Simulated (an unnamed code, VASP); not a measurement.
## C ((2,2) C nanotube): VASP beside the unnamed code

Aim: how closely do two programs agree when they are given the same cell, functional and k mesh? Of the first pair: The structure shown is the start of the unnamed-code relaxation below; VASP solves that cell, so the two are compared at the walk's first step.

Method: plane waves, with VASP 6.6.1 beside it; PBE, in the unnamed code.

### 1. The starting structure

The cell holds 8 atoms: 8 C. Cell: a = 9.512 Å, b = 9.512 Å, c = 2.460 Å, α = 90.0°, β = 90.0°, γ = 90.0°. Vacuum lies along a and b. The structure's axis is c.

### 2. The unnamed code: relaxation, PBE

The unnamed code runs on its default PAW (the set named soft_2) files.

The two programs are compared at the cell with which this relaxation starts, whose forces are those of its first step.

Contents of input.yaml:

```yaml
crystal:
  lattice:
    - [9.512, 0.0, 0.0]
    - [0.0, 9.512, 0.0]
    - [0.0, 0.0, 2.4595121467]
  atoms:
    - { symbol: C, position: [0.571278403, 0.623457807, 0.0] }
    - { symbol: C, position: [0.642556795, 0.500000012, 0.0] }
    - { symbol: C, position: [0.376542217, 0.571278403, 0.5] }
    - { symbol: C, position: [0.500000012, 0.642556795, 0.5] }
    - { symbol: C, position: [0.500000012, 0.35744323, 0.5] }
    - { symbol: C, position: [0.623457807, 0.428721621, 0.5] }
    - { symbol: C, position: [0.35744323, 0.500000012, 0.0] }
    - { symbol: C, position: [0.428721621, 0.376542217, 0.0] }
kpoints:
  mp_grid: { grid: [1, 1, 33] }
scf:
  occupations: { method: fermi_dirac, width: 0.05 }
hamiltonian:
  xc: pbe
relax:
  cell: { fix: [a, b, alpha, beta, gamma] }
  max_steps: 60
```

Launch:

```console
$ dft run input.yaml --threads 8 --pin off --max-ram 16384MiB --backend cpu --events-out ev --progress --plain --runs-dir out
```

Numbers of over 12 decimals in the logs are rounded to 6 here.

The program printed:

```text
Engine: dft, aarch64-unknown-linux-gnu
Pseudopotentials: kind: paw
Pseudopotential: C, paw, valence charge 4, recommended cutoff 420 eV (normal), C.paw
Functional definition: PBE
  parameter kappa = 0.804
  parameter beta = 0.066725
  exchange = pbe_x(kappa = kappa, mu = beta*pi^2/3)
  correlation = pbe_c(beta = beta)
Crystal: 8 atoms, lattice volume = 222.532 Å³
Basis set: ecut = 420 eV, 4313 PW (Γ), exchange–correlation on 128×128×36 points (8 copies of the dense FFT grid, shifted against one another)
Bands: 24, of which v1, the nominal top of the filled ones, is band 16 counted from 1 (15 counted from 0)
Symmetry: 8 space group operations
Space group: P42/m (ITA 84), of the structure as read, at distance tolerance 6.1e-5 Å
k-points: 17 of 33
Non-local potential: C, projectors of the file, l = 0: 2, l = 1: 2, l = 2: 1
PAW form: soft (Blöchl's): semilocal exchange-correlation on the pseudo side does not see the compensation charge
PAW one-centre angular grid: C, 110 points (default); XC on 64 Gauss nodes
Initial density: superposition of atomic densities (neutral atoms: chi_scale 0, normalization atom), corrected by the library's trained network
Initial wavefunctions: pseudopotential atomic-orbital guess
Functional: x = pbe(κ = 0.804, μ = 0.219515), c = pbe(β = 0.066725)
SCF iter   1: F=—  HF=-1997.910842 eV  |F-HF|=—  |Δ(HF+E_count)|=         —  Δρ=7.48e-3  dr2=6.67e-2  ethr=1.77e-3  ⟨swp⟩=8.4  Hψ=2596  notcnv=0  defer=2
preconditioner: auto → LDOS  [metal: Δε(μ)=0.048 eV  Ē_g=13.894 eV  σ=0.050 eV  W_gap=0.23  n_scr=24 (ndim 8)  ℏωp=14.1 eV  f_vac=0.648  D(μ)=4.13/eV (n_scr^D=20)  β→1.0]
SCF iter   2: F=—  HF=-1997.931699 eV  |F-HF|=—  |Δ(HF+E_count)|=   2.09e-2  Δρ=1.84e-3  dr2=6.65e-3  ethr=2.08e-4  ⟨swp⟩=3.9  Hψ=984  notcnv=0  defer=43
SCF iter   3: F=—  HF=-1997.931914 eV  |F-HF|=—  |Δ(HF+E_count)|=   2.15e-4  Δρ=9.83e-4  dr2=4.31e-3  ethr=2.08e-5  ⟨swp⟩=2.3  Hψ=732  notcnv=0  defer=43
SCF iter   4: F=—  HF=-1997.931033 eV  |F-HF|=—  |Δ(HF+E_count)|=   8.82e-4  Δρ=3.49e-4  dr2=3.02e-4  ethr=1.35e-5  ⟨swp⟩=2.2  Hψ=597  notcnv=0  defer=43
SCF iter   5: F=—  HF=-1997.931029 eV  |F-HF|=—  |Δ(HF+E_count)|=   3.81e-6  Δρ=1.18e-4  dr2=5.83e-5  ethr=9.45e-7  ⟨swp⟩=2.5  Hψ=656  notcnv=0  defer=43
SCF iter   6: F=—  HF=-1997.931209 eV  |F-HF|=—  |Δ(HF+E_count)|=   1.80e-4  Δρ=2.31e-5  dr2=2.00e-6  ethr=1.82e-7  ⟨swp⟩=2.4  Hψ=643  notcnv=0  defer=43
SCF iter   7: F=-1997.931209 eV  HF=-1997.931209 eV  |F-HF|=3.83e-8  |Δ(HF+E_count)|=   1.43e-7  Δρ=3.45e-6  dr2=4.25e-8  ethr=3.13e-10  ⟨swp⟩=4.1  Hψ=1906  notcnv=0
SCF 1 converged in 7 iterations: F = -1997.931209 eV  dr2 = 4.25e-8
  greatest PAW one-centre occupation: 0.686 electrons in one spin orbital (limit 2), on the C atom at site 6 (counted from 0), in its partial waves of l = 0
relax step   1: F+E_penalty+E_count = -1997.93120887 eV  Δ(F+E_penalty+E_count) = +0.000e0 eV  max|allowed force component| = 2.184e0 eV/Å  Δτ_max = 0.0000 Å  P = +11.259 GPa  Ω = 222.532 Å³  fix = [a, b, alpha, beta, gamma]  reactions: a +8.410, b +8.410 GPa  (7 SCF iters, dr2 threshold 1.00e-7 eV, accepted)
[...]
relax step  29: F+E_penalty+E_count = -1998.95589935 eV  Δ(F+E_penalty+E_count) = -1.756e-2 eV  max|allowed force component| = 3.770e-3 eV/Å  Δτ_max = 0.0000 Å  P = +0.088 GPa  Ω = 233.279 Å³  fix = [a, b, alpha, beta, gamma]  reactions: a +0.000, b +0.000 GPa  stress off target by 2.65e-1 GPa on what of the cell is left free  SCF on the basis re-selected at this cell (its energy is not comparable with the rows above)  (6 SCF iters)
[...]
relax step  30: F+E_penalty+E_count = -1998.95547651 eV  Δ(F+E_penalty+E_count) = +4.228e-4 eV  max|allowed force component| = 1.378e-2 eV/Å  Δτ_max = 0.0062 Å  P = -0.041 GPa  Ω = 233.856 Å³  energy of the carried Pulay correction = -6.434e-4 eV  fix = [a, b, alpha, beta, gamma]  reactions: a +0.010, b +0.010 GPa  (5 SCF iters, dr2 threshold 1.75e-7 eV, accepted)
[...]
relax step  31: F+E_penalty+E_count = -1998.95584745 eV  Δ(F+E_penalty+E_count) = -3.709e-4 eV  max|allowed force component| = 7.520e-4 eV/Å  Δτ_max = 0.0061 Å  P = -0.001 GPa  Ω = 233.651 Å³  energy of the carried Pulay correction = -4.137e-4 eV  fix = [a, b, alpha, beta, gamma]  reactions: a -0.001, b -0.001 GPa  (6 SCF iters, dr2 threshold 5.17e-8 eV, accepted)
[...]
relax step  32: F+E_penalty+E_count = -1998.95615568 eV  Δ(F+E_penalty+E_count) = -3.082e-4 eV  max|allowed force component| = 6.513e-4 eV/Å  Δτ_max = 0.0000 Å  P = -0.001 GPa  Ω = 233.651 Å³  fix = [a, b, alpha, beta, gamma]  reactions: a -0.001, b -0.001 GPa  stress off target by 9.01e-5 GPa on what of the cell is left free  SCF on the basis re-selected at this cell (its energy is not comparable with the rows above)  (4 SCF iters)
basis re-selected at this cell: Δ(F+E_penalty+E_count) = -3.082e-4 eV, ΔP = +0.000 GPa vs the last step (what re-selecting the basis moved, of the pressure what is left beyond the Pulay correction that the steps carried, after the strain that the cell walked since its last selection, with what the two solves' SCF thresholds leave and, on support functions, any second-order correction that the steps lacked; it is no m [...]
SCF converged after 4 iterations
Free energy (F): -1998.956156 eV
Harris-Foulkes:  -1998.956156 eV  (|F-HF|=1.23e-11)
Internal energy: -1998.929495 eV  (E = F + TS)
E sigma→0 (E₀):  -1998.942825 eV
Entropy (-TS):   -0.026661 eV (-3.333 meV/atom)
Fermi energy:    -0.938245 eV
--- Per-component energies (eV) ---
  E_band       = -319.328167
  E_kinetic    = 720.558571
  E_local      = -6283.514409  (includes V_loc(G=0)·N_el)
  E_nonlocal   = 216.839896
  E_hartree    = 2775.207747
  E_xc         = -380.330362
  E_vxc        = -470.712134  (∫ρ·V_xc dr)
  E_paw        = -793.540849  (= ΣΔE_a)
  E_vpaw       = -52.915783  (= ΣTr[D̂ρ^β])
  E_aug_tail   = 0.000062  (compensation charges beyond the density's cutoff)
  E_ewald      = 1745.849850
  E_smearing   = -0.026661  (= −TS)
  E_closure    = 0.000000  (closes the sum)
  Σ components = -1998.956156   (vs F -1998.956156, Δ=0.00e0)
--- Forces (eV/Å), atoms counted from 1 ---
  atom   1  C      0.00008290    -0.00065133     0.00000000
  atom   2  C     -0.00030164    -0.00045893     0.00000000
  atom   3  C      0.00065133     0.00008290     0.00000000
  atom   4  C      0.00045893    -0.00030164     0.00000000
  atom   5  C     -0.00045893     0.00030164     0.00000000
  atom   6  C     -0.00065133    -0.00008290     0.00000000
  atom   7  C      0.00030164     0.00045893     0.00000000
  atom   8  C     -0.00008290     0.00065133     0.00000000
  max |Σ_I F_I| component: 6.78e-20 eV/Å
--- Stress (GPa, compression-positive) ---
       -0.001342      -0.000000       0.000000
        0.000000      -0.001342       0.000000
        0.000000       0.000000      -0.000090
  P = ⅓ Tr σ = -0.0009 GPa (-0.009 kbar)
--- Relaxed structure (30 steps of the walk, 26 accepted, 2 SCFs on fresh bases) ---
  F+E_penalty+E_count = -1998.95615568 eV   max|allowed force component| = 6.513e-4 eV/Å   (the final SCF, on the basis selected at the relaxed cell)
  cell:  # Å, volume = 233.6510 Å³
    - [9.512, 0, 0.0]
    - [0, 9.512, 0.0]
    - [0.0, 0.0, 2.582403]
  atoms:
    - { symbol: C, position: [0.620001, 0.586690, 0.0] }
    - { symbol: C, position: [0.636342, 0.442005, 0.0] }
    - { symbol: C, position: [0.413310, 0.620001, 0.5] }
    - { symbol: C, position: [0.557995, 0.636342, 0.5] }
    - { symbol: C, position: [0.442005, 0.363658, 0.5] }
    - { symbol: C, position: [0.586690, 0.379999, 0.5] }
    - { symbol: C, position: [0.363658, 0.557995, 0.0] }
    - { symbol: C, position: [0.379999, 0.413310, 0.0] }
```

Elapsed: 26 s, on 8 threads of Arm Neoverse V1, shared host; peak memory 0.66 GiB.

The column dr2 measures how far the density is from self-consistency, as an energy; F and HF (Harris–Foulkes) agree once it is small.

### 3. VASP: single point, PBE, start cell, pair 1

The same cell, functional, mesh and smearing now go to VASP, with its own data sets.

Lines of VASP's logs that name or quote its potential files are left out.

Contents of INCAR:

```
SYSTEM = C
PREC = Accurate
ENCUT = 520
EDIFF = 1E-06
NELM = 120
ISMEAR = -1
SIGMA = 0.05
LREAL = .FALSE.
ALGO = Normal
GGA = PE
NBANDS = 24
LORBIT = 11
LWAVE = .FALSE.
LCHARG = .FALSE.
ISIF = 2
LASPH = .TRUE.
GGA_COMPAT = .FALSE.
KPAR = 2
```

Contents of POSCAR:

```
C
1.0
    9.5120000000      0.0000000000      0.0000000000
    0.0000000000      9.5120000000      0.0000000000
    0.0000000000      0.0000000000      2.4595120000
C
8
Direct
    0.5712783852      0.6234578427      0.0000000000
    0.6425567704      0.5000000000      0.0000000000
    0.3765421573      0.5712783852      0.5000000000
    0.5000000000      0.6425567704      0.5000000000
    0.5000000000      0.3574432296      0.5000000000
    0.6234578427      0.4287216148      0.5000000000
    0.3574432296      0.5000000000      0.0000000000
    0.4287216148      0.3765421573      0.0000000000
```

Contents of KPOINTS:

```
Automatic mesh
0
Gamma
1 1 33
0 0 0
```

The projector-augmented-wave data sets are C (PBE family, release 64).

Launch:

```console
$ mpirun -np 2 vasp_std
```

The program printed:

```text
[banner, memory and clock lines left out]
running    2 mpi-ranks, on    1 nodes
 distrk:  each k-point on    1 cores,    2 groups
 distr:  one band on    1 cores,    1 groups

 POSCAR found type information on POSCAR C
 POSCAR found :  1 types and       8 ions
 LDA part: xc-table for (Slater+PW92), standard interpolation
 POSCAR, INCAR and KPOINTS ok, starting setup
 FFT: planning ... GRIDC
 FFT: planning ... GRID_SOFT
 FFT: planning ... GRID
 WAVECAR not read
 entering main loop
       N       E                     dE             d eps       ncg     rms          rms(c)
DAV:   1     0.263133339915E+03    0.26313E+03   -0.13187E+04   824   0.106E+03
DAV:   2    -0.382160755770E+02   -0.30135E+03   -0.28640E+03  1288   0.252E+02
DAV:   3    -0.696704201798E+02   -0.31454E+02   -0.30869E+02   960   0.914E+01
DAV:   4    -0.704366323843E+02   -0.76621E+00   -0.76402E+00  1088   0.175E+01
DAV:   5    -0.704601279858E+02   -0.23496E-01   -0.23487E-01  1200   0.270E+00    0.139E+01
DAV:   6    -0.655424021305E+02    0.49177E+01   -0.50039E+00  1056   0.128E+01    0.774E+00
DAV:   7    -0.642213920665E+02    0.13210E+01   -0.45586E+00  1040   0.116E+01    0.278E+00
DAV:   8    -0.642004330106E+02    0.20959E-01   -0.64971E-01   960   0.513E+00    0.979E-01
DAV:   9    -0.641549775925E+02    0.45455E-01   -0.25910E-01  1056   0.302E+00    0.606E-01
DAV:  10    -0.641479619650E+02    0.70156E-02   -0.33053E-02  1104   0.121E+00    0.162E-01
DAV:  11    -0.641491646812E+02   -0.12027E-02   -0.10187E-02   944   0.518E-01    0.154E-01
DAV:  12    -0.641506284697E+02   -0.14638E-02   -0.33226E-03  1080   0.246E-01    0.363E-02
DAV:  13    -0.641520536402E+02   -0.14252E-02   -0.26551E-04   984   0.866E-02    0.330E-02
DAV:  14    -0.641531818331E+02   -0.11282E-02   -0.83933E-05   880   0.440E-02    0.125E-02
DAV:  15    -0.641539522125E+02   -0.77038E-03   -0.12731E-04   920   0.337E-02    0.845E-03
DAV:  16    -0.641541953630E+02   -0.24315E-03   -0.53708E-05  1080   0.209E-02    0.287E-03
DAV:  17    -0.641542056809E+02   -0.10318E-04   -0.28210E-06   736   0.620E-03    0.195E-03
DAV:  18    -0.641542073403E+02   -0.16593E-05   -0.24491E-07   776   0.247E-03    0.582E-04
DAV:  19    -0.641542077798E+02   -0.43957E-06   -0.12161E-07   648   0.159E-03
   1 F= -.64154208E+02 E0= -.64138079E+02  d E =-.322571E-01
```

From OUTCAR (step 3):

```text
ion  position               nearest neighbor table
   1  0.571  0.623  0.000-   2 1.36   4 1.42   4 1.42
   2  0.643  0.500  0.000-   1 1.36   6 1.42   6 1.42
   3  0.377  0.571  0.500-   4 1.36   7 1.42   7 1.42
   4  0.500  0.643  0.500-   3 1.36   1 1.42   1 1.42
   5  0.500  0.357  0.500-   6 1.36   8 1.42   8 1.42
   6  0.623  0.429  0.500-   5 1.36   2 1.42   2 1.42
   7  0.357  0.500  0.000-   8 1.36   3 1.42   3 1.42
   8  0.429  0.377  0.000-   7 1.36   5 1.42   5 1.42

  LATTYP: Found a simple tetragonal cell.
 ALAT       =     9.5120000000
 C/A-ratio  =     0.2585693860

 Subroutine GETGRP returns: Found  8 space group operations
 (whereof  4 operations were pure point group operations)

The static configuration has the point symmetry C_2h.
 The point group associated with its full space group is C_4h.

 Found     17 irreducible k-points:

   k-points           NKPTS =     17   k-points in BZ     NKDIM =     17   number of bands    NBANDS=     24

   dimension x,y,z NGX =    72 NGY =   72 NGZ =   18
   dimension x,y,z NGXF=   144 NGYF=  144 NGZF=   36

   ENCUT  =  520.0 eV  38.22 Ry    6.18 a.u.  17.69 17.69  4.57*2*pi/ulx,y,z

   NELECT =      32.0000    total number of electrons

 k-points in reciprocal lattice and weights: Automatic mesh
   0.00000000  0.00000000  0.00000000       0.030
   0.00000000  0.00000000  0.03030303       0.061
   0.00000000  0.00000000  0.06060606       0.061
   0.00000000  0.00000000  0.09090909       0.061
   0.00000000  0.00000000  0.12121212       0.061
   0.00000000  0.00000000  0.15151515       0.061
   0.00000000  0.00000000  0.18181818       0.061
   0.00000000  0.00000000  0.21212121       0.061
   0.00000000  0.00000000  0.24242424       0.061
[...]
0.00000000  0.00000000  0.45454545       0.061
   0.00000000  0.00000000  0.48484848       0.061

 average (electrostatic) potential at core
       1 -57.2016       2 -57.1896       3 -57.2016       4 -57.1896       5 -57.1896
       6 -57.2016       7 -57.1896       8 -57.2016

 E-fermi :  -1.1385

 k-point     1 :       0.0000    0.0000    0.0000
  band No.  band energies     occupation
    ...
     12      -5.5650      2.00000
     13      -5.5650      2.00000
     14      -4.8091      2.00000
     15      -4.3522      2.00000
     16      -1.3217      1.95002
     17      -0.8968      0.01577
     18       0.6265      0.00000
     19       1.9225      0.00000
     20       2.1439      0.00000
     21       2.1439      0.00000
    ...

 k-point     2 :       0.0000    0.0000    0.0303
  band No.  band energies     occupation
    ...
     12      -5.5521      2.00000
     13      -5.5521      2.00000
     14      -4.8328      2.00000
     15      -4.4170      2.00000
     16      -1.2929      1.91276
     17      -0.8837      0.01216
     18       0.6424      0.00000
     19       1.9446      0.00000
     20       2.1487      0.00000
     21       2.1487      0.00000
    ...

 k-point     3 :       0.0000    0.0000    0.0606
  band No.  band energies     occupation
    ...
     12      -5.5135      2.00000
     13      -5.5135      2.00000
     14      -4.9041      2.00000
     15      -4.6053      2.00000
     16      -1.2200      1.67210
     17      -0.8445      0.00557
     18       0.6881      0.00000
     19       2.0108      0.00000
     20       2.1546      0.00000
     21       2.1546      0.00000
    ...

  Total       11.9475342     11.9475342     23.9615394     -0.0000000      0.0000000      0.0000000
  in kB       86.0193659     86.0193659    172.5173062     -0.0000002      0.0000000      0.0000000
  external PRESSURE =     114.8520127 kB  Pullay stress =       0.0000000 kB

  energy-cutoff  :      520.00
  volume of cell :      222.53
      direct lattice vectors                 reciprocal lattice vectors
     9.512000000  0.000000000  0.000000000     0.105130362  0.000000000  0.000000000
     0.000000000  9.512000000  0.000000000     0.000000000  0.105130362  0.000000000
     0.000000000  0.000000000  2.459512000     0.000000000  0.000000000  0.406584721

 POSITION                                       TOTAL-FORCE (eV/Angst)
 -----------------------------------------------------------------------------------
      5.43400      5.93033      0.00000         1.745867      1.494863      0.000000
      6.11200      4.75600      0.00000         2.241488      0.759879      0.000000
      3.58167      5.43400      1.22976        -1.494863      1.745867     -0.000000
      4.75600      6.11200      1.22976        -0.759879      2.241488      0.000000
      4.75600      3.40000      1.22976         0.759879     -2.241488      0.000000
      5.93033      4.07800      1.22976         1.494863     -1.745867      0.000000
      3.40000      4.75600      0.00000        -2.241488     -0.759879      0.000000
      4.07800      3.58167      0.00000        -1.745867     -1.494863     -0.000000
 -----------------------------------------------------------------------------------
    total drift:                               -0.000000      0.000000     -0.000000

  FREE ENERGIE OF THE ION-ELECTRON SYSTEM (eV)
  ---------------------------------------------------
  free  energy   TOTEN  =       -64.1542077798 eV

  energy  without entropy=      -64.1219507208  energy(sigma->0) =      -64.13807925

 total charge
# of ion       s       p       d       tot
------------------------------------------
    1        0.882   1.839   0.000   2.721
    2        0.882   1.840   0.000   2.722
    3        0.882   1.839   0.000   2.721
    4        0.882   1.840   0.000   2.722
    5        0.882   1.840   0.000   2.722
    6        0.882   1.839   0.000   2.721
    7        0.882   1.840   0.000   2.722
    8        0.882   1.839   0.000   2.721
--------------------------------------------------
tot          7.054  14.719   0.000  21.773

[... 3 further parts left out ...]
```

(Continued in part 2 of 2.)

[Lines on the potential files, build, host, timing and source positions are cut from VASP's logs without a mark.]

[Logs are printed without paths, hosts, clocks, repeated set-up lines and the standing remarks that a program may print on its own settings, such as how far it seeks lower states.]

[Hosts, paths, dates, database ids (printed as entryN), source tags and the programs' standing remarks are cut or masked in the printed files.]

[VASP runs that did not converge can be left out without a line of their own.]
